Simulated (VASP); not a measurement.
Consider the following.

```
CELL_PARAMETERS angstrom
      1.23155    -2.13311     0.00000
      1.23155     2.13311     0.00000
      0.00000     0.00000     4.01574
ATOMIC_POSITIONS crystal
  Co 0.33333 0.66667 0.25000
  Co 0.66667 0.33333 0.75000
```
Starting moments (μB, in the order of the record's atoms Co Co): 1.7 1.7.

Method: r2SCAN meta-GGA, VASP's PBE PAW potentials (set 64) (plane waves; VASP). Run with 480 eV cut-off, 24×24×12 Γ-centred mesh, first-order Methfessel-Paxton smearing of 0.10 eV, potentials Co.

Each row applies one change to this cell, which was relaxed at other settings and keeps the small stress of the first row; at a fixed cut-off the stress holds a Pulay part, so it need not integrate to ΔE exactly. Stress is in GPa, positive when the cell is compressed.

| change | ΔE (meV/atom) | σxx | σyy | σzz | largest shear component, with its sign (GPa) | largest force (eV/Å) | moment (μB) |
|---|---|---|---|---|---|---|---|
| none | 0.0 | 2.12 | 2.12 | 0.81 | 0.00 | 0.000 | 3.48 |
| isotropic strain of +0.5 % | 0.0 | -1.27 | -1.27 | -2.39 | 0.00 | 0.000 | 3.51 |
| isotropic strain of -0.5 % | 3.4 | 5.61 | 5.61 | 4.26 | 0.00 | 0.000 | 3.44 |
| isotropic strain of +1.0 % | 3.2 | -4.48 | -4.48 | -5.32 | 0.00 | 0.000 | 3.54 |
| isotropic strain of -1.0 % | 10.3 | 9.30 | 9.30 | 7.96 | 0.00 | 0.000 | 3.40 |
| isotropic strain of +1.5 % | 9.4 | -7.54 | -7.54 | -8.06 | 0.00 | 0.000 | 3.57 |
| isotropic strain of -1.5 % | 20.7 | 13.47 | 13.47 | 11.96 | 0.00 | 0.000 | 3.37 |
| isotropic strain of +2.0 % | 18.6 | -10.34 | -10.34 | -10.59 | 0.00 | 0.000 | 3.58 |
| isotropic strain of -2.0 % | 35.3 | 18.18 | 18.18 | 16.32 | 0.00 | 0.000 | 3.35 |
| isotropic strain of +2.5 % | 30.7 | -12.96 | -12.96 | -13.03 | 0.00 | 0.000 | 3.60 |
| isotropic strain of -2.5 % | 54.2 | 23.30 | 23.30 | 21.04 | 0.00 | 0.000 | 3.33 |
| isotropic strain of +3.0 % | 45.5 | -15.42 | -15.42 | -15.38 | 0.00 | 0.000 | 3.60 |
| isotropic strain of -3.0 % | 77.8 | 28.83 | 28.83 | 26.15 | 0.00 | 0.000 | 3.32 |

Failed runs are left out, and for metals the shear rows, which the mesh's noise covers.

The compound is Co in the hcp structure. The spin order is the one that the start imposed; others were not tried in this run.
